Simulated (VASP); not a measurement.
OSZICAR of a VASP run on Mo28Se53:

### OSZICAR
```
...
RMM:   6    -0.542868610663E+03    0.89528E-03   -0.61643E-03   598   0.679E-02    0.179E-01
RMM:   7    -0.542868212931E+03    0.39773E-03   -0.19341E-03   535   0.393E-02    0.628E-02
RMM:   8    -0.542868118756E+03    0.94175E-04   -0.27911E-04   506   0.170E-02    0.342E-02
RMM:   9    -0.542868099357E+03    0.19400E-04   -0.22376E-04   484   0.119E-02    0.239E-02
RMM:  10    -0.542868098080E+03    0.12762E-05   -0.90821E-05   455   0.809E-03
   6 F= -.54286810E+03 E0= -.54283982E+03  d E =-.221336E-01
       N       E                     dE             d eps       ncg     rms          rms(c)
DAV:   1    -0.542867421914E+03    0.67744E-03   -0.42050E+00   592   0.235E+00    0.548E-01
RMM:   2    -0.542871932679E+03   -0.45108E-02   -0.62030E-02   587   0.329E-01    0.293E-01
RMM:   3    -0.542873701590E+03   -0.17689E-02   -0.19882E-02   668   0.139E-01    0.340E-01
RMM:   4    -0.542872578046E+03    0.11235E-02   -0.50356E-03   603   0.704E-02    0.190E-01
RMM:   5    -0.542872831151E+03   -0.25311E-03   -0.30230E-03   587   0.431E-02    0.196E-01
RMM:   6    -0.542872472921E+03    0.35823E-03   -0.16319E-03   540   0.352E-02    0.735E-02
RMM:   7    -0.542872412270E+03    0.60651E-04   -0.48890E-04   522   0.199E-02    0.345E-02
RMM:   8    -0.542872389681E+03    0.22589E-04   -0.69550E-05   404   0.839E-03    0.199E-02
RMM:   9    -0.542872387836E+03    0.18449E-05   -0.50949E-05   385   0.602E-03
   7 F= -.54287239E+03 E0= -.54284306E+03  d E =-.264233E-01
       N       E                     dE             d eps       ncg     rms          rms(c)
DAV:   1    -0.542879321313E+03   -0.69316E-02   -0.19684E+00   584   0.173E+00    0.444E-01
RMM:   2    -0.542882069677E+03   -0.27484E-02   -0.36679E-02   590   0.246E-01    0.186E-01
RMM:   3    -0.542882892661E+03   -0.82298E-03   -0.88368E-03   665   0.967E-02    0.212E-01
RMM:   4    -0.542882738257E+03    0.15440E-03   -0.22717E-03   602   0.458E-02    0.150E-01
RMM:   5    -0.542882718015E+03    0.20241E-04   -0.10400E-03   556   0.305E-02    0.107E-01
RMM:   6    -0.542882614809E+03    0.10321E-03   -0.61077E-04   554   0.252E-02    0.272E-02
RMM:   7    -0.542882599280E+03    0.15530E-04   -0.10680E-04   458   0.112E-02    0.191E-02
RMM:   8    -0.542882595501E+03    0.37784E-05   -0.43028E-05   373   0.620E-03
   8 F= -.54288260E+03 E0= -.54285420E+03  d E =-.102077E-01
       N       E                     dE             d eps       ncg     rms          rms(c)
DAV:   1    -0.542883150269E+03   -0.55099E-03   -0.52579E-01   592   0.888E-01    0.231E-01
RMM:   2    -0.542883906634E+03   -0.75636E-03   -0.10080E-02   592   0.128E-01    0.967E-02
RMM:   3    -0.542884180587E+03   -0.27395E-03   -0.26162E-03   647   0.512E-02    0.126E-01
RMM:   4    -0.542884092202E+03    0.88385E-04   -0.59174E-04   517   0.242E-02    0.700E-02
RMM:   5    -0.542884102015E+03   -0.98132E-05   -0.32527E-04   528   0.167E-02    0.502E-02
RMM:   6    -0.542884075221E+03    0.26794E-04   -0.16001E-04   478   0.130E-02    0.163E-02
RMM:   7    -0.542884072191E+03    0.30302E-05   -0.36927E-05   368   0.636E-03
   9 F= -.54288407E+03 E0= -.54285581E+03  d E =-.116844E-01
       N       E                     dE             d eps       ncg     rms          rms(c)
DAV:   1    -0.542885971164E+03   -0.18959E-02   -0.18487E-01   616   0.524E-01    0.197E-01
RMM:   2    -0.542886431988E+03   -0.46082E-03   -0.55302E-03   586   0.955E-02    0.952E-02
RMM:   3    -0.542886617978E+03   -0.18599E-03   -0.13157E-03   610   0.407E-02    0.118E-01
RMM:   4    -0.542886500595E+03    0.11738E-03   -0.37116E-04   492   0.215E-02    0.631E-02
RMM:   5    -0.542886573397E+03   -0.72801E-04   -0.40401E-04   510   0.153E-02    0.702E-02
RMM:   6    -0.542886500188E+03    0.73209E-04   -0.18930E-04   475   0.119E-02    0.139E-02
RMM:   7    -0.542886497489E+03    0.26982E-05   -0.25209E-05   331   0.521E-03
  10 F= -.54288650E+03 E0= -.54285823E+03  d E =-.242530E-02
       N       E                     dE             d eps       ncg     rms          rms(c)
DAV:   1    -0.542886789338E+03   -0.28915E-03   -0.13779E-01   600   0.455E-01    0.171E-01
RMM:   2    -0.542887143702E+03   -0.35436E-03   -0.41656E-03   586   0.834E-02    0.850E-02
RMM:   3    -0.542887288117E+03   -0.14441E-03   -0.10671E-03   607   0.365E-02    0.101E-01
RMM:   4    -0.542887188667E+03    0.99450E-04   -0.32594E-04   494   0.196E-02    0.553E-02
RMM:   5    -0.542887242806E+03   -0.54140E-04   -0.27966E-04   511   0.133E-02    0.665E-02
RMM:   6    -0.542887186652E+03    0.56154E-04   -0.14006E-04   462   0.105E-02    0.110E-02
RMM:   7    -0.542887185275E+03    0.13767E-05   -0.18290E-05   309   0.458E-03
  11 F= -.54288719E+03 E0= -.54285892E+03  d E =-.311308E-02
       N       E                     dE             d eps       ncg     rms          rms(c)
DAV:   1    -0.542887941354E+03   -0.75470E-03   -0.11067E-01   592   0.422E-01    0.120E-01
RMM:   2    -0.542888179566E+03   -0.23821E-03   -0.28090E-03   594   0.681E-02    0.632E-02
RMM:   3    -0.542888258846E+03   -0.79280E-04   -0.70898E-04   564   0.299E-02    0.778E-02
RMM:   4    -0.542888207115E+03    0.51730E-04   -0.20224E-04   474   0.154E-02    0.401E-02
RMM:   5    -0.542888216022E+03   -0.89063E-05   -0.11337E-04   452   0.933E-03    0.387E-02
RMM:   6    -0.542888205373E+03    0.10648E-04   -0.71093E-05   428   0.778E-03    0.136E-02
RMM:   7    -0.542888202453E+03    0.29208E-05   -0.16231E-05   310   0.425E-03
  12 F= -.54288820E+03 E0= -.54285995E+03  d E =-.101718E-02
       N       E                     dE             d eps       ncg     rms          rms(c)
DAV:   1    -0.542888177148E+03    0.28225E-04   -0.20869E-01   592   0.580E-01    0.166E-01
RMM:   2    -0.542888625737E+03   -0.44859E-03   -0.53279E-03   594   0.937E-02    0.871E-02
RMM:   3    -0.542888780778E+03   -0.15504E-03   -0.13432E-03   621   0.412E-02    0.110E-01
RMM:   4    -0.542888680020E+03    0.10076E-03   -0.39453E-04   499   0.213E-02    0.538E-02
RMM:   5    -0.542888697500E+03   -0.17480E-04   -0.22230E-04   498   0.130E-02    0.533E-02
RMM:   6    -0.542888677142E+03    0.20358E-04   -0.13813E-04   486   0.107E-02    0.188E-02
RMM:   7    -0.542888671039E+03    0.61033E-05   -0.31065E-05   369   0.576E-03
  13 F= -.54288867E+03 E0= -.54286043E+03  d E =-.148576E-02
       N       E                     dE             d eps       ncg     rms          rms(c)
DAV:   1    -0.542889052710E+03   -0.37557E-03   -0.12560E-01   592   0.457E-01    0.120E-01
RMM:   2    -0.542889297590E+03   -0.24488E-03   -0.31194E-03   593   0.758E-02    0.556E-02
RMM:   3    -0.542889393414E+03   -0.95824E-04   -0.75191E-04   586   0.325E-02    0.830E-02
RMM:   4    -0.542889335284E+03    0.58130E-04   -0.19100E-04   496   0.161E-02    0.359E-02
RMM:   5    -0.542889344906E+03   -0.96217E-05   -0.11655E-04   464   0.935E-03    0.339E-02
RMM:   6    -0.542889333133E+03    0.11773E-04   -0.68844E-05   431   0.787E-03    0.118E-02
RMM:   7    -0.542889330558E+03    0.25743E-05   -0.12476E-05   302   0.414E-03
  14 F= -.54288933E+03 E0= -.54286109E+03  d E =-.659519E-03
       N       E                     dE             d eps       ncg     rms          rms(c)
DAV:   1    -0.542889293891E+03    0.39242E-04   -0.85668E-02   592   0.378E-01    0.101E-01
RMM:   2    -0.542889461029E+03   -0.16714E-03   -0.21346E-03   595   0.627E-02    0.473E-02
RMM:   3    -0.542889530162E+03   -0.69133E-04   -0.53513E-04   570   0.272E-02    0.712E-02
RMM:   4    -0.542889485112E+03    0.45050E-04   -0.13242E-04   471   0.136E-02    0.292E-02
RMM:   5    -0.542889493349E+03   -0.82363E-05   -0.87826E-05   435   0.800E-03
  15 F= -.54288949E+03 E0= -.54286125E+03  d E =-.822310E-03
       N       E                     dE             d eps       ncg     rms          rms(c)
DAV:   1    -0.542889754446E+03   -0.26933E-03   -0.12350E-01   592   0.464E-01    0.112E-01
RMM:   2    -0.542889926579E+03   -0.17213E-03   -0.22644E-03   596   0.670E-02    0.647E-02
RMM:   3    -0.542889984065E+03   -0.57486E-04   -0.70581E-04   604   0.297E-02    0.646E-02
RMM:   4    -0.542889937603E+03    0.46461E-04   -0.18253E-04   478   0.155E-02    0.410E-02
RMM:   5    -0.542889948336E+03   -0.10733E-04   -0.11484E-04   474   0.942E-03    0.421E-02
RMM:   6    -0.542889932139E+03    0.16197E-04   -0.69709E-05   430   0.804E-03    0.163E-02
RMM:   7    -0.542889927911E+03    0.42283E-05   -0.15974E-05   305   0.435E-03
  16 F= -.54288993E+03 E0= -.54286169E+03  d E =-.434562E-03
       N       E                     dE             d eps       ncg     rms          rms(c)
DAV:   1    -0.542889933505E+03   -0.13660E-05   -0.15880E-02   592   0.167E-01    0.410E-02
RMM:   2    -0.542889957467E+03   -0.23961E-04   -0.31729E-04   566   0.249E-02    0.225E-02
RMM:   3    -0.542889965077E+03   -0.76103E-05   -0.95013E-05   467   0.110E-02    0.220E-02
RMM:   4    -0.542889958787E+03    0.62903E-05   -0.23727E-05   351   0.571E-03
  17 F= -.54288996E+03 E0= -.54286171E+03  d E =-.465438E-03
       N       E                     dE             d eps       ncg     rms          rms(c)
DAV:   1    -0.542890119451E+03   -0.15437E-03   -0.43923E-02   592   0.264E-01    0.659E-02
RMM:   2    -0.542890193752E+03   -0.74301E-04   -0.85971E-04   575   0.406E-02    0.450E-02
RMM:   3    -0.542890217388E+03   -0.23636E-04   -0.23060E-04   524   0.185E-02    0.551E-02
RMM:   4    -0.542890191590E+03    0.25798E-04   -0.67313E-05   409   0.935E-03    0.210E-02
RMM:   5    -0.542890195853E+03   -0.42633E-05   -0.44170E-05   370   0.583E-03
  18 F= -.54289020E+03 E0= -.54286196E+03  d E =-.237066E-03
```

Which electronic solver shows in the log?

It is blocked Davidson (DAV) for the opening step of each ionic step shown in full, and then RMM-DIIS (RMM). The INCAR had ALGO = Fast.

Can the final energy be trusted as converged?

The calculation finished and met its thresholds. It stopped with EDIFF = 1E-5, NELM = 100, NSW = 120 and EDIFFG = -0.03 after 18 ionic steps (PBE GGA, plane waves, VASP's PBE PAW potentials (set 64)). The supercell is sampled at Γ alone, which is coarse: total energies, pressure and levels can be off, energies of defects by several tenths of an eV.

The cell is a supercell with a defect, built from a database entry that may be metastable or hypothetical: Mo_Se. The run is not spin-polarised, so no state with unpaired spins was tried.
